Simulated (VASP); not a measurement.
Output of a VASP run:

OSZICAR:
```
...
DAV:  12    -0.162533399308E+02   -0.56258E-06   -0.16941E-05  3464   0.339E-02    0.195E-02
DAV:  13    -0.162533392398E+02    0.69096E-06   -0.22415E-06  1912   0.139E-02
   3 F= -.37015323E+01 E0= -.37016675E+01  d E =-.150025E+00
       N       E                     dE             d eps       ncg     rms          rms(c)
DAV:   1    -0.162117967906E+02    0.41543E-01   -0.59322E-02  2768   0.330E+00    0.468E-01
DAV:   2    -0.162105840970E+02    0.12127E-02   -0.28060E-02  3440   0.171E+00    0.180E-01
DAV:   3    -0.162096498307E+02    0.93427E-03   -0.10010E-02  3408   0.714E-01    0.106E-01
DAV:   4    -0.162094943159E+02    0.15551E-03   -0.10948E-03  3000   0.327E-01    0.254E-02
DAV:   5    -0.162095231277E+02   -0.28812E-04   -0.12994E-04  3512   0.788E-02    0.185E-02
DAV:   6    -0.162095354064E+02   -0.12279E-04   -0.21462E-05  4248   0.240E-02    0.142E-02
DAV:   7    -0.162095446738E+02   -0.92673E-05   -0.15880E-05  3424   0.315E-02    0.579E-03
DAV:   8    -0.162095441892E+02    0.48451E-06   -0.44026E-06  2784   0.149E-02
   4 F= -.37020166E+01 E0= -.37021523E+01  d E =-.150509E+00
       N       E                     dE             d eps       ncg     rms          rms(c)
DAV:   1    -0.161154272465E+02    0.94117E-01   -0.25414E+00  2760   0.156E+01    0.139E+00
DAV:   2    -0.161044683629E+02    0.10959E-01   -0.28799E-01  3064   0.559E+00    0.757E-01
DAV:   3    -0.160973852042E+02    0.70832E-02   -0.78425E-02  3432   0.191E+00    0.475E-01
DAV:   4    -0.160945761810E+02    0.28090E-02   -0.20917E-02  3840   0.139E+00    0.236E-01
DAV:   5    -0.160947366679E+02   -0.16049E-03   -0.16235E-03  3192   0.416E-01    0.101E-01
DAV:   6    -0.160948609264E+02   -0.12426E-03   -0.45840E-04  4232   0.118E-01    0.362E-02
DAV:   7    -0.160948706317E+02   -0.97052E-05   -0.34154E-05  2872   0.432E-02    0.126E-02
DAV:   8    -0.160948717563E+02   -0.11246E-05   -0.58821E-06  3504   0.204E-02    0.391E-03
DAV:   9    -0.160948720666E+02   -0.31037E-06   -0.54170E-07  1424   0.731E-03
   5 F= -.37301820E+01 E0= -.37302704E+01  d E =-.281654E-01
       N       E                     dE             d eps       ncg     rms          rms(c)
DAV:   1    -0.160784388720E+02    0.16433E-01   -0.36597E-02  2776   0.187E+00    0.167E-01
DAV:   2    -0.160782938116E+02    0.14506E-03   -0.43691E-03  3096   0.686E-01    0.940E-02
DAV:   3    -0.160781827262E+02    0.11109E-03   -0.11811E-03  3464   0.235E-01    0.585E-02
DAV:   4    -0.160781419954E+02    0.40731E-04   -0.28517E-04  3816   0.163E-01    0.284E-02
DAV:   5    -0.160781449946E+02   -0.29992E-05   -0.22377E-05  3208   0.473E-02    0.125E-02
DAV:   6    -0.160781468296E+02   -0.18350E-05   -0.72677E-06  3928   0.144E-02    0.421E-03
DAV:   7    -0.160781469697E+02   -0.14006E-06   -0.42252E-07  1416   0.528E-03
   6 F= -.37304986E+01 E0= -.37305787E+01  d E =-.284820E-01
       N       E                     dE             d eps       ncg     rms          rms(c)
DAV:   1    -0.160832817861E+02   -0.51350E-02   -0.60599E-03  3040   0.992E-01    0.838E-02
DAV:   2    -0.160832568951E+02    0.24891E-04   -0.16105E-03  3240   0.349E-01    0.546E-02
DAV:   3    -0.160832028502E+02    0.54045E-04   -0.48932E-04  3520   0.166E-01    0.280E-02
DAV:   4    -0.160831905412E+02    0.12309E-04   -0.51238E-05  4104   0.705E-02    0.704E-03
DAV:   5    -0.160831905083E+02    0.32960E-07   -0.20221E-06  2600   0.144E-02
   7 F= -.37305130E+01 E0= -.37305874E+01  d E =-.143919E-04
```

OUTCAR:
```
------------------------ aborting loop because EDIFF is reached ----------------------------------------
  FORCE on cell =-STRESS in cart. coord.  units (eV):
  Direction    XX          YY          ZZ          XY          YZ          ZX
  --------------------------------------------------------------------------------------
  Total       12.3317703     12.3317750     12.3428132      0.0000000      0.0000000      0.0000000
  in kB      449.2383634    449.2385320    449.6406487      0.0000000      0.0000000      0.0000000
  external PRESSURE =      -0.6274853 kB  Pullay stress =     450.0000000 kB
  volume of cell :       43.98
      direct lattice vectors                 reciprocal lattice vectors
     1.550730047 -2.685943735  0.000000000     0.322428782 -0.186154309 -0.000000000
     1.550730047  2.685943735 -0.000000000     0.322428782  0.186154309  0.000000000
     0.000000000 -0.000000000  5.279539760     0.000000000  0.000000000  0.189410450
  FREE ENERGIE OF THE ION-ELECTRON SYSTEM (eV)
  ---------------------------------------------------
  free  energy   TOTEN  =       -16.0831905083 eV

  energy  without entropy=      -16.0834136881  energy(sigma->0) =      -16.08326490
  enthalpy is  TOTEN    =        -3.7305129591 eV   P V=       12.3526775492

 reached required accuracy - stopping structural energy minimisation
```
(Selected blocks of OUTCAR.)

POSCAR:
```
TiSe2
1
    1.5985019624    -2.7686868679     0.0000000000
    1.5985019624     2.7686868679     0.0000000000
    0.0000000000     0.0000000000     5.3759420483
Ti Se
1 2
Direct
  0.0000000000   0.0000000000   0.0000000000
  0.3333330000   0.6666670000   0.2949287090
  0.6666670000   0.3333330000   0.7050712910
```

Task: Write an INCAR and KPOINTS that could have produced this output.

Result: This is not unique; one that fits is the input of the run itself, PBE GGA, plane waves, VASP's PBE PAW potentials (set 64).

File KPOINTS:
```
Automatic
0
Gamma
11 11 6
0 0 0
```

INCAR:
```
! general
SYSTEM  = TiSe2
PREC    = Accurate
ENCUT   = 500
LREAL   = .FALSE.
LASPH   = .TRUE.   ! aspherical one-centre terms

! electronic loop
EDIFF   = 1E-6
NELM    = 100
ALGO    = Normal
LMAXMIX = 4

! smearing
ISMEAR  = 1
SIGMA   = 0.1

! functional
GGA     = PE

! ions
IBRION  = 2
NSW     = 40   ! most ionic steps
ISIF    = 3   ! ions, shape and volume
EDIFFG  = -0.02
PSTRESS = 450

! output
LWAVE   = .FALSE.
LCHARG  = .FALSE.
```

POTCAR, in this order: Ti_sv Se (PBE.64 set). Program: vasp_std.

Energy and stress use the plane-wave basis of the starting cell. Without a dispersion term in the relaxation, distances and binding between the weakly bound layers, chains or molecules are unreliable, and so is what depends on them.

The compound is TiSe2 in the 1T layered structure. This run relaxes it under an external pressure of 45 GPa. Symmetry was kept, so distortions that lower it aren't found.
